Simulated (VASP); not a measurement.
Method: PBE GGA, VASP's PBE PAW potentials (set 64) (plane waves; VASP).

The input files of a VASP run:

POSCAR:
```
Pt16C
1
    5.6097938052     0.0000000000     0.0000000000
    0.0000000000     5.6097938052     0.0000000000
    0.0000000000     0.0000000000    20.1169541747
Pt C
16 1
Direct
  0.2500000000   0.2479723711   0.3544215410
  0.7500000000   0.2482511827   0.3551532074
  0.2500000000   0.7520276289   0.3544215410
  0.7500000000   0.7517488173   0.3551532074
  0.0002380606   0.0000000000   0.4514418981
  0.4997619394   0.0000000000   0.4514418981
  0.0003711957   0.5000000000   0.4502420604
  0.4996288043   0.5000000000   0.4502420604
  0.2500000000   0.2463530394   0.5488025642
  0.7500000000   0.2445269251   0.5500959352
  0.2500000000   0.7536469606   0.5488025642
  0.7500000000   0.7554730749   0.5500959352
  0.9886290085   0.0000000000   0.6554087142
  0.5113709915   0.0000000000   0.6554087142
  0.0028234898   0.5000000000   0.6427659132
  0.4971765102   0.5000000000   0.6427659132
  0.2500000000   0.0000000000   0.7112033327
```

**INCAR**
```
SYSTEM = Pt16C
PREC = Normal
ENCUT = 400
EDIFF = 1E-6
NELM = 100
ALGO = Normal
LREAL = .FALSE.
LASPH = .TRUE.
ISMEAR = 1
SIGMA = 0.1
GGA = PE
LMAXMIX = 6
LWAVE = .FALSE.
LCHARG = .FALSE.
NELMIN = 4
LDIPOL = .TRUE.
IDIPOL = 3
DIPOL = 0.5 0.5 0.5
LVHAR = .TRUE.
LORBIT = 11
```

KPOINTS:
```
K-points
0
gamma
  5 5 1
```

POTCAR, in this order: Pt C (PBE.64 set). Program: vasp_std. Read from the step before: WAVECAR.

The resulting files:

OSZICAR:
```
       N       E                     dE             d eps       ncg     rms          rms(c)
DAV:   1    -0.982988783420E+02   -0.98299E+02   -0.86840E-04  1974   0.152E-01    0.201E-01
DAV:   2    -0.983300644990E+02   -0.31186E-01   -0.64962E-02  2572   0.127E+00    0.192E+00
DAV:   3    -0.982988496828E+02    0.31215E-01   -0.65850E-02  2824   0.124E+00    0.228E-01
DAV:   4    -0.982985100821E+02    0.33960E-03   -0.19833E-03  1940   0.189E-01    0.449E-02
DAV:   5    -0.982985126592E+02   -0.25771E-05   -0.12997E-04  2070   0.576E-02    0.278E-02
DAV:   6    -0.982985078236E+02    0.48357E-05   -0.14732E-05  2016   0.211E-02    0.114E-02
DAV:   7    -0.982985070070E+02    0.81658E-06   -0.28693E-06  1248   0.893E-03
   1 F= -.98298507E+02 E0= -.98297040E+02  d E =-.440248E-02
```

File OUTCAR:
```
------------------------ aborting loop because EDIFF is reached ----------------------------------------
  FORCE on cell =-STRESS in cart. coord.  units (eV):
  Direction    XX          YY          ZZ          XY          YZ          ZX
  --------------------------------------------------------------------------------------
  Total       -9.5612206    -10.9330870     -0.9739409      0.0000000      0.0000000      0.0000000
  in kB      -24.1973551    -27.6692484     -2.4648311      0.0000000      0.0000000      0.0000000
  external PRESSURE =     -18.1104782 kB  Pullay stress =       0.0000000 kB
  volume of cell :      633.08
      direct lattice vectors                 reciprocal lattice vectors
     5.609793805  0.000000000  0.000000000     0.178259671  0.000000000  0.000000000
     0.000000000  5.609793805  0.000000000     0.000000000  0.178259671  0.000000000
     0.000000000  0.000000000 20.116954175     0.000000000  0.000000000  0.049709314
 POSITION                                       TOTAL-FORCE (eV/Angst)
 -----------------------------------------------------------------------------------
      1.40245      1.39107      7.12988        -0.000000      0.006214      0.017235
      4.20735      1.39264      7.14460        -0.000000      0.031573      0.040616
      1.40245      4.21872      7.12988        -0.000000     -0.006214      0.017235
      4.20735      4.21716      7.14460        -0.000000     -0.031573      0.040616
      0.00134      0.00000      9.08164        -0.009743      0.000000      0.005804
      2.80356      0.00000      9.08164         0.009743      0.000000      0.005804
      0.00208      2.80490      9.05750        -0.030933      0.000000      0.004716
      2.80281      2.80490      9.05750         0.030933      0.000000      0.004716
      1.40245      1.38199     11.04024        -0.000000      0.030280     -0.045122
      4.20735      1.37175     11.06625        -0.000000      0.006589     -0.018670
      1.40245      4.22780     11.04024        -0.000000     -0.030280     -0.045122
      4.20735      4.23805     11.06625        -0.000000     -0.006589     -0.018670
      5.54600      0.00000     13.18483         0.038186      0.000000      0.012561
      2.86869      0.00000     13.18483        -0.038186      0.000000      0.012561
      0.01584      2.80490     12.93049        -0.037065      0.000000      0.025973
      2.78906      2.80490     12.93049         0.037065      0.000000      0.025973
      1.40245      0.00000     14.30724        -0.000000      0.000000     -0.086223
 -----------------------------------------------------------------------------------
    total drift:                                0.000000      0.000000     -0.002285
  FREE ENERGIE OF THE ION-ELECTRON SYSTEM (eV)
  ---------------------------------------------------
  free  energy   TOTEN  =       -98.2985070070 eV

  energy  without entropy=      -98.2941045282  energy(sigma->0) =      -98.29703951

 total charge

# of ion       s       p       d       tot
------------------------------------------
    1        0.615   0.392   8.035   9.043
    2        0.618   0.399   8.029   9.047
    3        0.615   0.392   8.035   9.043
    4        0.618   0.399   8.029   9.047
    5        0.625   0.586   8.008   9.219
    6        0.625   0.586   8.008   9.219
    7        0.612   0.563   8.026   9.201
    8        0.612   0.563   8.026   9.201
    9        0.611   0.554   8.029   9.194
   10        0.622   0.567   8.028   9.216
   11        0.611   0.554   8.029   9.194
   12        0.622   0.567   8.028   9.216
   13        0.699   0.597   8.078   9.374
   14        0.699   0.597   8.078   9.374
   15        0.615   0.408   8.062   9.084
   16        0.615   0.408   8.062   9.084
   17        0.979   1.284   0.000   2.263
--------------------------------------------------
tot         11.013   9.417 128.591 149.021
```
(Selected blocks of OUTCAR.)

OUTCAR:
```
 val. band max:        0.8690441537   @ k =  -0.2000   0.4000   0.0000

 cond. band min:       0.8751942463   @ k =   0.4000   0.0000   0.0000


 Fermi energy:         0.8708624966

 k-point     1 :       0.0000    0.0000    0.0000
  band No.  band energies     occupation
      1     -10.9138      2.00000
      2      -8.2526      2.00000
      3      -6.5007      2.00000
      4      -5.7187      2.00000
      5      -5.7123      2.00000
      6      -5.7092      2.00000
      7      -5.6870      2.00000
      8      -5.4796      2.00000
      9      -5.4333      2.00000
     10      -5.4213      2.00000
     11      -5.1474      2.00000
     12      -5.1406      2.00000
     13      -4.9770      2.00000
     14      -4.9162      2.00000
     15      -4.8491      2.00000
     16      -4.7094      2.00000
     17      -4.6219      2.00000
     18      -4.4597      2.00000
     19      -4.4482      2.00000
     20      -4.4149      2.00000
     21      -4.4023      2.00000
     22      -4.1259      2.00000
     23      -3.7223      2.00000
     24      -3.6987      2.00000
     25      -3.6385      2.00000
     26      -3.1229      2.00000
     27      -3.0846      2.00000
     28      -2.9895      2.00000
     29      -2.9598      2.00000
     30      -2.9555      2.00000
     31      -2.8258      2.00000
     32      -2.7638      2.00000
     33      -2.6807      2.00000
     34      -2.6288      2.00000
     35      -2.5308      2.00000
     36      -2.5242      2.00000
     37      -2.4921      2.00000
     38      -2.4258      2.00000
     39      -2.3823      2.00000
     40      -2.2386      2.00000
     41      -2.2074      2.00000
     42      -2.1869      2.00000
     43      -1.9790      2.00000
     44      -1.9533      2.00000
     45      -1.9185      2.00000
     46      -1.8137      2.00000
     47      -1.7951      2.00000
     48      -1.6106      2.00000
     49      -1.4855      2.00000
     50      -1.4708      2.00000
     51      -1.3664      2.00000
...
```

This is a static run at fixed positions: the electronic loop converged, but forces of up to 0.09 eV/Å remain on the atoms.  The stress is averaged over a cell that is mostly vacuum, so the printed pressure is not that of bulk Pt. Unless said otherwise, spin-orbit coupling is left out, though it shifts the bands of the heavy elements here.

The cell is a thin slab with vacuum, built from Pt (fcc): (100) face, C adsorbed on a bridge site. Symmetry cancels any sideways force on the C atom there, so this run doesn't show whether the site is stable.
